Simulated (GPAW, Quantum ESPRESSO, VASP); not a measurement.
## One structure in several programs: Cr (Im-3m, 2 atoms in the cell)

Self-consistent single point.

```
Cr
1.0
    2.88000     0.00000     0.00000
    0.00000     2.88000     0.00000
    0.00000     0.00000     2.88000
Cr
2
Direct
  0.00000   0.00000   0.00000
  0.50000   0.50000   0.50000
```
Moments meant for the start (each program seeds them in its own way; μB, in the order of the atoms Cr Cr): 1.5 -1.5.

Shared settings, as Quantum ESPRESSO writes them: occupations = smearing; smearing = gauss; degauss = 0.0147 Ry; nspin = 2; K_POINTS = automatic 9 9 9 0 0 0. Potentials and cutoffs stand in the table.

| code | model | pressure (GPa) | cutoff |
|---|---|---|---|
| Quantum ESPRESSO | LDA (PZ), GBRV 1.5 ultrasoft (LDA) pseudopotentials | -22.44 | 50 Ry |
| VASP | LDA (PZ), VASP's LDA PAW potentials (set 64) | -24.86 | 300 eV |
| GPAW | LDA (Perdew-Wang 92), GPAW PAW datasets LDA (gpaw-data 1.0.1) | -23.32 | 850 eV |

On Quantum ESPRESSO's run: the magnetic order is the one reached from the typed start; others were not searched systematically.

The runs did not end in the same magnetic state: Quantum ESPRESSO (site moments ±0.44 μB) and GPAW (±0.64 μB) stayed antiferromagnetic, while VASP's run lost its moments (±0.004 μB) and is practically non-magnetic. The pressures therefore differ by more than the programs and potentials alone.

The spread over the programs that give each value: pressure within 2.42 GPa.

In the pressure, VASP (by 1.54) lies more than 1 GPa from the median of the plane-wave programs.

VASP's run is marked for a possible Pulay error in its stress at this cutoff; no cutoff test was made.

The starting cell has typed, rounded lattice constants, without a prior relaxation at this level.

Left out of this page: unnamed code, ABINIT, Elk and SIESTA (not drawn, or without a comparable value).
